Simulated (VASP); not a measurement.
Calculation: PBE GGA, VASP's PBE PAW potentials (set 64) (plane waves; VASP).

A VASP calculation is set up with these files.

**INCAR**
```
SYSTEM = TiSe2
PREC = Accurate
ENCUT = 300
EDIFF = 1E-6
NELM = 100
ALGO = Normal
LREAL = .FALSE.
LASPH = .TRUE.
ISMEAR = 0
SIGMA = 0.1
GGA = PE
LMAXMIX = 4
LWAVE = .FALSE.
LCHARG = .FALSE.
ISIF = 3
IBRION = 2
NSW = 50
EDIFFG = -0.01
```

**POSCAR**
```
TiSe2
1.0
  3.5498130000   0.0000000000   0.0000000000
 -1.7749060000   3.0742280000   0.0000000000
  0.0000000000   0.0000000000   6.3355700000
Ti Se
1 2
Cartesian
  0.0000000000   0.0000000000   0.0000000000
 -0.0000014416   2.0494863581   1.5200933101
  1.7749084416   1.0247416419   4.8154766899
```

### KPOINTS
```
Automatic mesh
0
Gamma
11 11 5
0 0 0
```

POTCAR, in this order: Ti_sv Se (PBE.64 set). Program: vasp_std.

The run wrote:

**OSZICAR**
```
...
       N       E                     dE             d eps       ncg     rms          rms(c)
DAV:   1    -0.181987779271E+02   -0.76058E-04   -0.18417E-03  2272   0.446E-01    0.584E-02
DAV:   2    -0.181987811930E+02   -0.32659E-05   -0.12564E-03  2824   0.272E-01    0.516E-02
DAV:   3    -0.181987269942E+02    0.54199E-04   -0.50880E-04  2944   0.144E-01    0.140E-02
DAV:   4    -0.181987263156E+02    0.67852E-06   -0.31162E-05  3024   0.449E-02    0.586E-03
DAV:   5    -0.181987274473E+02   -0.11317E-05   -0.12598E-06  1608   0.982E-03    0.283E-03
DAV:   6    -0.181987266910E+02    0.75634E-06   -0.52439E-07  1096   0.443E-03
  12 F= -.18198727E+02 E0= -.18196692E+02  d E =-.322692E-04
       N       E                     dE             d eps       ncg     rms          rms(c)
DAV:   1    -0.181989796274E+02   -0.25218E-03   -0.73832E-03  2296   0.889E-01    0.118E-01
DAV:   2    -0.181989988042E+02   -0.19177E-04   -0.51081E-03  2824   0.548E-01    0.104E-01
DAV:   3    -0.181987779213E+02    0.22088E-03   -0.20700E-03  2944   0.290E-01    0.282E-02
DAV:   4    -0.181987712885E+02    0.66328E-05   -0.12240E-04  3000   0.896E-02    0.112E-02
DAV:   5    -0.181987742573E+02   -0.29687E-05   -0.53553E-06  2632   0.192E-02    0.552E-03
DAV:   6    -0.181987733799E+02    0.87736E-06   -0.18725E-06  1792   0.710E-03
  13 F= -.18198773E+02 E0= -.18196740E+02  d E =-.789581E-04
       N       E                     dE             d eps       ncg     rms          rms(c)
DAV:   1    -0.181996867375E+02   -0.91248E-03   -0.29580E-02  2312   0.178E+00    0.237E-01
DAV:   2    -0.181997754580E+02   -0.88720E-04   -0.20593E-02  2840   0.110E+00    0.208E-01
DAV:   3    -0.181988824669E+02    0.89299E-03   -0.83069E-03  2960   0.581E-01    0.563E-02
DAV:   4    -0.181988482113E+02    0.34256E-04   -0.48167E-04  2976   0.178E-01    0.220E-02
DAV:   5    -0.181988571896E+02   -0.89783E-05   -0.21139E-05  2640   0.377E-02    0.110E-02
DAV:   6    -0.181988570806E+02    0.10897E-06   -0.87558E-06  3336   0.142E-02
  14 F= -.18198857E+02 E0= -.18196826E+02  d E =-.162659E-03
       N       E                     dE             d eps       ncg     rms          rms(c)
DAV:   1    -0.182023165508E+02   -0.34594E-02   -0.11829E-01  2320   0.355E+00    0.477E-01
DAV:   2    -0.182027196211E+02   -0.40307E-03   -0.83249E-02  2840   0.221E+00    0.416E-01
DAV:   3    -0.181990972794E+02    0.36223E-02   -0.33131E-02  2952   0.116E+00    0.111E-01
DAV:   4    -0.181989504504E+02    0.14683E-03   -0.18476E-03  2944   0.348E-01    0.428E-02
DAV:   5    -0.181989810265E+02   -0.30576E-04   -0.80976E-05  2648   0.718E-02    0.220E-02
DAV:   6    -0.181989866321E+02   -0.56056E-05   -0.35959E-05  3592   0.293E-02    0.825E-03
DAV:   7    -0.181989868011E+02   -0.16899E-06   -0.14161E-06  1872   0.854E-03
  15 F= -.18198987E+02 E0= -.18196960E+02  d E =-.292379E-03
       N       E                     dE             d eps       ncg     rms          rms(c)
DAV:   1    -0.182123985895E+02   -0.13412E-01   -0.47080E-01  2312   0.707E+00    0.958E-01
DAV:   2    -0.182144613553E+02   -0.20628E-02   -0.34173E-01  2872   0.447E+00    0.834E-01
DAV:   3    -0.181995019327E+02    0.14959E-01   -0.13122E-01  2944   0.232E+00    0.214E-01
DAV:   4    -0.181989505693E+02    0.55136E-03   -0.66419E-03  2880   0.656E-01    0.808E-02
DAV:   5    -0.181990664492E+02   -0.11588E-03   -0.32097E-04  2696   0.129E-01    0.450E-02
DAV:   6    -0.181990983931E+02   -0.31944E-04   -0.15352E-04  3600   0.652E-02    0.164E-02
DAV:   7    -0.181991002714E+02   -0.18783E-05   -0.69601E-06  2320   0.182E-02    0.504E-03
DAV:   8    -0.181991025686E+02   -0.22973E-05   -0.37424E-06  2024   0.986E-03    0.149E-03
DAV:   9    -0.181991033887E+02   -0.82008E-06   -0.23083E-07  1120   0.365E-03
  16 F= -.18199103E+02 E0= -.18197083E+02  d E =-.408967E-03
       N       E                     dE             d eps       ncg     rms          rms(c)
DAV:   1    -0.181993493631E+02   -0.24679E-03   -0.86723E-03  2336   0.957E-01    0.129E-01
DAV:   2    -0.181993689273E+02   -0.19564E-04   -0.60132E-03  2848   0.591E-01    0.113E-01
DAV:   3    -0.181991100244E+02    0.25890E-03   -0.24552E-03  2944   0.315E-01    0.309E-02
DAV:   4    -0.181991020042E+02    0.80202E-05   -0.14504E-04  2992   0.973E-02    0.119E-02
DAV:   5    -0.181991053840E+02   -0.33798E-05   -0.64143E-06  2632   0.206E-02    0.582E-03
DAV:   6    -0.181991046599E+02    0.72404E-06   -0.22069E-06  2104   0.733E-03
  17 F= -.18199105E+02 E0= -.18197086E+02  d E =-.410238E-03
       N       E                     dE             d eps       ncg     rms          rms(c)
DAV:   1    -0.182000691576E+02   -0.96377E-03   -0.34627E-02  2328   0.191E+00    0.257E-01
DAV:   2    -0.182001688602E+02   -0.99703E-04   -0.24123E-02  2856   0.118E+00    0.225E-01
DAV:   3    -0.181991250670E+02    0.10438E-02   -0.97458E-03  2960   0.628E-01    0.608E-02
DAV:   4    -0.181990860125E+02    0.39054E-04   -0.56476E-04  2960   0.192E-01    0.237E-02
DAV:   5    -0.181990964484E+02   -0.10436E-04   -0.24559E-05  2624   0.404E-02    0.118E-02
DAV:   6    -0.181990966339E+02   -0.18544E-06   -0.10332E-05  3352   0.153E-02    0.450E-03
DAV:   7    -0.181990965698E+02    0.64057E-07   -0.42569E-07  1192   0.487E-03
  18 F= -.18199097E+02 E0= -.18197080E+02  d E =-.402148E-03
       N       E                     dE             d eps       ncg     rms          rms(c)
DAV:   1    -0.181993841218E+02   -0.28749E-03   -0.10034E-02  2352   0.103E+00    0.138E-01
DAV:   2    -0.181994146608E+02   -0.30539E-04   -0.68132E-03  2840   0.628E-01    0.120E-01
DAV:   3    -0.181991198589E+02    0.29480E-03   -0.28374E-03  2920   0.338E-01    0.337E-02
DAV:   4    -0.181991001099E+02    0.19749E-04   -0.17539E-04  3008   0.107E-01    0.130E-02
DAV:   5    -0.181991004539E+02   -0.34394E-06   -0.78326E-06  2616   0.230E-02
  19 F= -.18199100E+02 E0= -.18197080E+02  d E =-.406032E-03
       N       E                     dE             d eps       ncg     rms          rms(c)
DAV:   1    -0.181991931013E+02   -0.92991E-04   -0.32268E-03  2208   0.589E-01    0.764E-02
DAV:   2    -0.181992047182E+02   -0.11617E-04   -0.21888E-03  2816   0.360E-01    0.682E-02
DAV:   3    -0.181991102501E+02    0.94468E-04   -0.88773E-04  2952   0.189E-01    0.183E-02
DAV:   4    -0.181991033926E+02    0.68574E-05   -0.56256E-05  3016   0.600E-02    0.805E-03
DAV:   5    -0.181991030794E+02    0.31325E-06   -0.24442E-06  2344   0.134E-02
  20 F= -.18199103E+02 E0= -.18197083E+02  d E =-.408658E-03
       N       E                     dE             d eps       ncg     rms          rms(c)
DAV:   1    -0.181991215455E+02   -0.18153E-04   -0.37864E-04  2176   0.169E-01    0.135E-02
DAV:   2    -0.181991218292E+02   -0.28371E-06   -0.42808E-05  2200   0.575E-02    0.812E-03
DAV:   3    -0.181991207813E+02    0.10480E-05   -0.13270E-05  2392   0.231E-02    0.492E-03
DAV:   4    -0.181991194044E+02    0.13769E-05   -0.26876E-06  1744   0.147E-02    0.212E-03
DAV:   5    -0.181991190593E+02    0.34507E-06   -0.29414E-07  1088   0.438E-03
  21 F= -.18199119E+02 E0= -.18197086E+02  d E =-.159799E-04
       N       E                     dE             d eps       ncg     rms          rms(c)
DAV:   1    -0.181991625969E+02   -0.43193E-04   -0.34442E-03  2176   0.504E-01    0.427E-02
DAV:   2    -0.181991615966E+02    0.10004E-05   -0.41478E-04  2208   0.179E-01    0.256E-02
DAV:   3    -0.181991510185E+02    0.10578E-04   -0.13685E-04  3112   0.741E-02    0.160E-02
DAV:   4    -0.181991440933E+02    0.69252E-05   -0.25000E-05  3040   0.416E-02    0.606E-03
DAV:   5    -0.181991428491E+02    0.12442E-05   -0.13273E-06  1400   0.825E-03    0.324E-03
DAV:   6    -0.181991430513E+02   -0.20213E-06   -0.68732E-07  1088   0.460E-03
  22 F= -.18199143E+02 E0= -.18197068E+02  d E =-.399719E-04
```

**OUTCAR**
```
------------------------ aborting loop because EDIFF is reached ----------------------------------------
  FORCE on cell =-STRESS in cart. coord.  units (eV):
  Direction    XX          YY          ZZ          XY          YZ          ZX
  --------------------------------------------------------------------------------------
  Total       -0.0166381     -0.0166381      0.0034571     -0.0000000     -0.0000000      0.0000000
  in kB       -0.3759431     -0.3759431      0.0781154     -0.0000001     -0.0000000      0.0000000
  external PRESSURE =      -0.2245902 kB  Pullay stress =       0.0000000 kB
  volume of cell :       70.91
      direct lattice vectors                 reciprocal lattice vectors
     3.543391390 -0.000000001 -0.000000000     0.282215508  0.162937166  0.000000000
    -1.771695197  3.068666725  0.000000000     0.000000000  0.325874424 -0.000000000
    -0.000000000  0.000000000  6.521126811     0.000000000 -0.000000000  0.153347731
  FREE ENERGIE OF THE ION-ELECTRON SYSTEM (eV)
  ---------------------------------------------------
  free  energy   TOTEN  =       -18.1991430513 eV

  energy  without entropy=      -18.1949931379  energy(sigma->0) =      -18.19706809

 reached required accuracy - stopping structural energy minimisation
```
(Selected blocks of OUTCAR.)

**CONTCAR**
```
TiSe2
   1.00000000000000
     3.5433913904122969   -0.0000000010805389   -0.0000000000000000
    -1.7716951970464225    3.0686667248182276    0.0000000000000000
    -0.0000000000000002    0.0000000000000001    6.5211268107077105
  Ti              Se
     1     2
Direct
     0.0000000000000000    0.0000000000000000    0.0000000000000000
     0.3333330000000032    0.6666669999999968    0.2374492365322076
     0.6666669999999968    0.3333330000000032    0.7625507634677924
```

**OUTCAR**
```
 val. band max:        3.8684888220   @ k =   0.4545   0.0000   0.4000

 cond. band min:       3.9159915827   @ k =   0.0000   0.3636   0.4000


 Fermi energy:         3.8781126052

 k-point     1 :       0.0000    0.0000    0.0000
  band No.  band energies     occupation
      1     -53.7167      2.00000
      2     -29.9620      2.00000
      3     -29.9482      2.00000
      4     -29.9482      2.00000
      5      -9.7684      2.00000
      6      -8.6724      2.00000
      7      -0.9951      2.00000
      8       1.7213      2.00000
      9       1.7213      2.00000
     10       3.5179      2.00000
     11       4.3702      0.00000
     12       4.3703      0.00000
     13       4.4030      0.00000
     14       4.4030      0.00000
     15       4.5512      0.00000
     16       7.3040      0.00000

 k-point     2 :       0.0909    0.0000    0.0000
  band No.  band energies     occupation
      1     -53.7161      2.00000
      2     -29.9606      2.00000
      3     -29.9552      2.00000
      4     -29.9499      2.00000
      5      -9.6826      2.00000
      6      -8.6367      2.00000
      7      -0.8817      2.00000
      8       1.4676      2.00000
      9       1.7449      2.00000
     10       3.4313      2.00000
     11       3.6164      1.99979
     12       3.8131      1.64207
     13       4.4471      0.00000
     14       4.8827      0.00000
     15       4.9023      0.00000
     16       6.9604      0.00000

 k-point     3 :       0.1818    0.0000    0.0000
  band No.  band energies     occupation
      1     -53.7146      2.00000
      2     -29.9735      2.00000
      3     -29.9567      2.00000
      4     -29.9540      2.00000
      5      -9.4391      2.00000
      6      -8.5389      2.00000
      7      -0.5556      2.00000
      8       0.9543      2.00000
      9       1.7921      2.00000
     10       2.1229      2.00000
     11       3.3035      2.00000
     12       3.5152      2.00000
     13       4.3256      0.00000
...
```

At this cut-off the stress carries a Pulay error, which pulls relaxed volumes low. Energy and stress use the plane-wave basis of the starting cell.

The structure comes from a computed database's TiSe2 entry; how it stands against other phases isn't given here. This run relaxes it. Symmetry was kept, so distortions that lower it aren't found. The run is one of a series of settings (EDIFFG = -0.01, IBRION = 2, ISIF = 3, NSW = 50 against the base run), some of them coarse on purpose.
